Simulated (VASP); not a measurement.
# NaSc3 (Pm-3m) in VASP: relaxation of cell and atoms with PBEsol

Aim: the relaxation of cell and atoms of NaSc3 with PBEsol.

All numbers are computed with VASP 6.6.1; they aren't measurements. Logs are shortened: lines on timing, memory, paths and dates and some standing lists are left out, and cuts for length are marked.

## 1. The cell of the first run

Symmetry: Pm-3m, No. 221, cubic system. The conventional cell has a = 4.650 Å, b = 4.650 Å, c = 4.650 Å, α = 90.00°, β = 90.00°, γ = 90.00°. Within 4.3 Å of Sc (site symmetry 4/mmm) lie 8 Sc at 3.29 Å and 4 Na at 3.29 Å. Within 4.3 Å of Na (site symmetry m-3m) lie 12 Sc at 3.29 Å.

## 2. Relaxation of cell and atoms, PBEsol

File INCAR:

```
SYSTEM = NaSc3
  ALGO = Normal
  EDIFF = 1E-6
  EDIFFG = -0.01
  ENCUT = 600
  GGA = PS
  IBRION = 2
  ISIF = 3
  ISMEAR = 1
  LASPH = .True.
  LCHARG = .False.
  LREAL = .False.
  LWAVE = .False.
  NELM = 80
  NSW = 80
  PREC = Accurate
  SIGMA = 0.05
```

File KPOINTS:

```
k-points
0
Gamma
  6 6 6
  0 0 0
```

File POSCAR:

```
NaSc3
1.0
    4.6500272114      0.0000000000      0.0000000000
    0.0000000000      4.6500272114      0.0000000000
    0.0000000000      0.0000000000      4.6500272114
Sc Na
3 1
Direct
    0.0000000000      0.0000000000      0.0000000000
    0.0000000000      0.5000000000      0.5000000000
    0.5000000000      0.0000000000      0.5000000000
    0.5000000000      0.5000000000      0.0000000000
```

Potentials or basis: VASP PAW PBE potentials, release 64 (Sc_sv, Na_pv).

On the command line:

```
cat potpaw_PBE.64/Sc_sv/POTCAR potpaw_PBE.64/Na_pv/POTCAR > POTCAR
mpirun -np 1 vasp_std > vasp.out
```

OUTCAR:

```text
SYSTEM = NaSc3
   EDIFF = 1E-6
   EDIFFG = -0.01
   ENCUT = 600
   GGA = PS
   IBRION = 2
   ISIF = 3
   ISMEAR = 1
   LASPH = .True.
   LREAL = .False.
   NELM = 80
   NSW = 80
   PREC = Accurate

 ion  position               nearest neighbor table
   1  0.000  0.000  0.000-   2 3.29   3 3.29   2 3.29   3 3.29   2 3.29   2 3.29   3 3.29   3 3.29

   2  0.000  0.500  0.500-   1 3.29   3 3.29   1 3.29   1 3.29   3 3.29   1 3.29   3 3.29   3 3.29

   3  0.500  0.000  0.500-   1 3.29   2 3.29   1 3.29   2 3.29   1 3.29   2 3.29   1 3.29   2 3.29

   4  0.500  0.500  0.000-

  LATTYP: Found a simple cubic cell.
 ALAT       =     4.6500272114

  Lattice vectors:

 A1 = (   4.6500272114,   0.0000000000,   0.0000000000)
 A2 = (   0.0000000000,   4.6500272114,   0.0000000000)
 A3 = (   0.0000000000,   0.0000000000,   4.6500272114)

Analysis of symmetry for initial positions (statically):
=====================================================================
 Subroutine PRICEL returns:
 Original cell was already a primitive cell.

 Routine SETGRP: Setting up the symmetry group for a
 simple cubic supercell.

 Subroutine GETGRP returns: Found 48 space group operations
 (whereof 16 operations were pure point group operations)
 out of a pool of 48 trial point group operations.

The static configuration has the point symmetry D_4h.
 The point group associated with its full space group is O_h .

Analysis of symmetry for dynamics (positions and initial velocities):
=====================================================================
 Subroutine PRICEL returns:
 Original cell was already a primitive cell.

 Routine SETGRP: Setting up the symmetry group for a
 simple cubic supercell.

 Subroutine GETGRP returns: Found 48 space group operations
 (whereof 16 operations were pure point group operations)
 out of a pool of 48 trial point group operations.

The dynamic configuration has the point symmetry D_4h.
 The point group associated with its full space group is O_h .

 Subroutine INISYM returns: Found 48 space group operations
 (whereof 16 operations are pure point group operations),
 and found     1 'primitive' translations

----------------------------------------------------------------------------------------

                                     Primitive cell

  volume of cell :     100.5464

  direct lattice vectors                    reciprocal lattice vectors
     4.650027211  0.000000000  0.000000000     0.215052505  0.000000000  0.000000000
     0.000000000  4.650027211  0.000000000     0.000000000  0.215052505  0.000000000
     0.000000000  0.000000000  4.650027211     0.000000000  0.000000000  0.215052505

  length of vectors
     4.650027211  4.650027211  4.650027211     0.215052505  0.215052505  0.215052505

  position of ions in fractional coordinates (direct lattice)
     0.000000000  0.000000000  0.000000000
     0.000000000  0.500000000  0.500000000
     0.500000000  0.000000000  0.500000000
     0.500000000  0.500000000  0.000000000

  ion indices of the primitive-cell ions
   primitive index   ion index
                 1           1
                 2           2
                 3           3
                 4           4

----------------------------------------------------------------------------------------

 KPOINTS: k-points

Automatic generation of k-mesh.
 Grid dimensions read from file:
 generate k-points for:    6    6    6

 Generating k-lattice:

[... 58 lines left out ...]
   EDIFFG = -.1E-01   stopping-criterion for IOM
   NSW    =     80    number of steps for IOM
   IBRION =      2    ionic relax: 0-MD 1-quasi-New 2-CG
   NFREE  =      1    steps in history (QN), initial steepest desc. (CG)
   ISIF   =      3    stress and relaxation
   ISYM   =      2    0-nonsym 1-usesym 2-fastsym
   POTIM  = 0.5000    time-step for ionic-motion
   TEBEG  =    0.0;   TEEND  =   0.0 temperature during run
   PSTRESS=    0.0 pullay stress
   NELECT =      40.0000    total number of electrons
   NUPDOWN=      -1.0000    fix difference up-down
   EMIN   =  10.00;   EMAX   =-10.00  energy-range for DOS
   EFERMI =   0.00;   METHOD = LEGACY
   ISMEAR =     1;   SIGMA  =   0.05  broadening in eV -4-tet -1-fermi 0-gaus
   EFERMI_NEDOS =   21; number of points for ismear=-14 and -15
   IALGO  =     38    algorithm
   IMIX   =      4    mixing-type and parameters
     AMIX     =   0.40;   BMIX     =  1.00
     AMIX_MAG =   1.60;   BMIX_MAG =  1.00
  volume/ion in A,a.u.               =      25.14       169.63
  Fermi-wavevector in a.u.,A,eV,Ry     =   1.204036  2.275297 19.724390  1.449702
  Thomas-Fermi vector in A             =   2.339772
   LORBIT       =      0    0 simple, 1 ext, 2 COOP (PROOUT), +10 PAW based schemes
   GGA     = PS    functional components
   LHFCALC =     F    Hartree Fock is set to
   AEXX    =    0.0000 exact exchange contribution
   IVDW    =     0    specifies the selected vdW correction
   LEPSILON=     F    determine dielectric tensor
   LRPA    =     F    only Hartree local field effects (RPA)
 conjugate gradient relaxation of ions
 non-spin polarized calculation
 Methfessel and Paxton  Order N= 1 SIGMA  =   0.05
  energy-cutoff  :      600.00
  volume of cell :      100.55
 maximum number of plane-waves:      3407
 NGX is ok and might be reduce to    40
   NGX = 19   NGY = 19   NGZ = 19

--------------------------------------- Ionic step        1  -------------------------------------------

 number of electron      39.9999987 magnetization

 Free energy of the ion-electron system (eV)
  ---------------------------------------------------
  ext. energy  EPLUGINS =         0.00000000
  ---------------------------------------------------
  free energy    TOTEN  =       -19.48555261 eV

  energy without entropy =      -19.48390530  energy(sigma->0) =      -19.48500351

------------------------ aborting loop because EDIFF is reached ----------------------------------------

  FORCE on cell =-STRESS in cart. coord.  units (eV):
  Direction    XX          YY          ZZ          XY          YZ          ZX
  --------------------------------------------------------------------------------------
  -------------------------------------------------------------------------------------
  Total       -0.1142099     -0.1142099     -0.1142099      0.0000000      0.0000000      0.0000000
  in kB       -1.8199006     -1.8199006     -1.8199006      0.0000000      0.0000000      0.0000000
  external PRESSURE =      -1.8199006 kB  Pullay stress =       0.0000000 kB

 VOLUME and BASIS-vectors are now :
 -----------------------------------------------------------------------------
  energy-cutoff  :      600.00
  volume of cell :      100.55
      direct lattice vectors                 reciprocal lattice vectors
     4.650027211  0.000000000  0.000000000     0.215052505  0.000000000  0.000000000
     0.000000000  4.650027211  0.000000000     0.000000000  0.215052505  0.000000000
     0.000000000  0.000000000  4.650027211     0.000000000  0.000000000  0.215052505

 POSITION                                       TOTAL-FORCE (eV/Angst)
 -----------------------------------------------------------------------------------
      0.00000      0.00000      0.00000         0.000000      0.000000      0.000000
      0.00000      2.32501      2.32501         0.000000      0.000000      0.000000
      2.32501      0.00000      2.32501         0.000000      0.000000      0.000000
      2.32501      2.32501      0.00000         0.000000      0.000000      0.000000
 -----------------------------------------------------------------------------------
    total drift:                               -0.000000      0.000000     -0.000000

  FREE ENERGIE OF THE ION-ELECTRON SYSTEM (eV)
  ---------------------------------------------------
  free  energy   TOTEN  =       -19.4855526137 eV

  energy  without entropy=      -19.4839053031  energy(sigma->0) =      -19.48500351

--------------------------------------- Ionic step        2  -------------------------------------------

 number of electron      39.9999986 magnetization

 Free energy of the ion-electron system (eV)
  ---------------------------------------------------
  ext. energy  EPLUGINS =         0.00000000
  ---------------------------------------------------
  free energy    TOTEN  =       -19.48580588 eV

  energy without entropy =      -19.48410440  energy(sigma->0) =      -19.48523872

 E-fermi :   3.0630     XC(G=0):  -9.4048

 val. band max:        3.0540010373   @ k =   0.1667   0.1667   0.0000
 cond. band min:       3.0754545595   @ k =   0.3333   0.0000   0.0000
 fundamental gap:      0.0214535222
 Fermi energy:         3.0629834260

 k-point     1 :       0.0000    0.0000    0.0000
  band No.  band energies     occupation
      1     -46.4891      2.00000
      2     -46.4334      2.00000
      3     -46.4334      2.00000
      4     -25.3073      2.00000
      5     -25.3073      2.00000
      6     -25.3073      2.00000
[... 529 lines left out ...]
     23       3.3851     -0.00000
     24       4.2377      0.00000

------------------------ aborting loop because EDIFF is reached ----------------------------------------

  FORCE on cell =-STRESS in cart. coord.  units (eV):
  Direction    XX          YY          ZZ          XY          YZ          ZX
  --------------------------------------------------------------------------------------
  -------------------------------------------------------------------------------------
  Total       -0.0121136     -0.0121136     -0.0121136     -0.0000000      0.0000000     -0.0000000
  in kB       -0.1938261     -0.1938261     -0.1938261     -0.0000000      0.0000000     -0.0000000
  external PRESSURE =      -0.1938261 kB  Pullay stress =       0.0000000 kB

 VOLUME and BASIS-vectors are now :
 -----------------------------------------------------------------------------
  energy-cutoff  :      600.00
  volume of cell :      100.13
      direct lattice vectors                 reciprocal lattice vectors
     4.643622047 -0.000000000  0.000000000     0.215349137  0.000000000  0.000000000
     0.000000000  4.643622047 -0.000000000     0.000000000  0.215349137 -0.000000000
    -0.000000000  0.000000000  4.643622047     0.000000000  0.000000000  0.215349137

 POSITION                                       TOTAL-FORCE (eV/Angst)
 -----------------------------------------------------------------------------------
      0.00000      0.00000      0.00000        -0.000000      0.000000      0.000000
     -0.00000      2.32181      2.32181         0.000000     -0.000000      0.000000
      2.32181      0.00000      2.32181         0.000000     -0.000000      0.000000
      2.32181      2.32181     -0.00000        -0.000000      0.000000      0.000000
 -----------------------------------------------------------------------------------
    total drift:                               -0.000000      0.000000     -0.000000

  FREE ENERGIE OF THE ION-ELECTRON SYSTEM (eV)
  ---------------------------------------------------
  free  energy   TOTEN  =       -19.4858058777 eV

  energy  without entropy=      -19.4841044039  energy(sigma->0) =      -19.48523872

 reached required accuracy - stopping structural energy minimisation
```

Wall time 2.5 min (1 thread of Oxide Virtual Turin-like, shared host); peak memory 0.23 GiB.

Results:

```yaml
Free_energy: -19.4858 eV
Relaxed_volume: 25.03 Å³/atom
Relaxed_cell: a = 4.644 Å, b = 4.644 Å, c = 4.644 Å, α = 90.00°, β = 90.00°, γ = 90.00°
Space_group_after_relaxing_to_0.1_Å: Pm-3m (No. 221)
Energy_gained_by_relaxing: 0.1 meV/atom
Ionic_steps: 2
Pressure_after_relaxing: 0.0 GPa
Band_gap_on_the_k_mesh: zero (bands 20 and 21 overlap by 0.39 eV)
```

Step by step:
```
step  energy change (eV)  largest force (eV/Å)  pressure (GPa)  volume (Å³)
   1              0.0000                0.0000           -0.18       100.55
   2             -0.0003                0.0000           -0.02       100.13
```

Final structure:
```xyz
4
Lattice="4.6436 0.0000 0.0000 0.0000 4.6436 0.0000 0.0000 0.0000 4.6436" Properties=species:S:1:pos:R:3 pbc="T T T"
Sc    0.0000    0.0000    0.0000
Sc    0.0000    2.3218    2.3218
Sc    2.3218    0.0000    2.3218
Na    2.3218    2.3218    0.0000
```

Caveat: the PAW data sets were made with another functional, which shifts forces and pressure a little.

The gap in the log of VASP goes by the Fermi energy; the results here count the filled bands.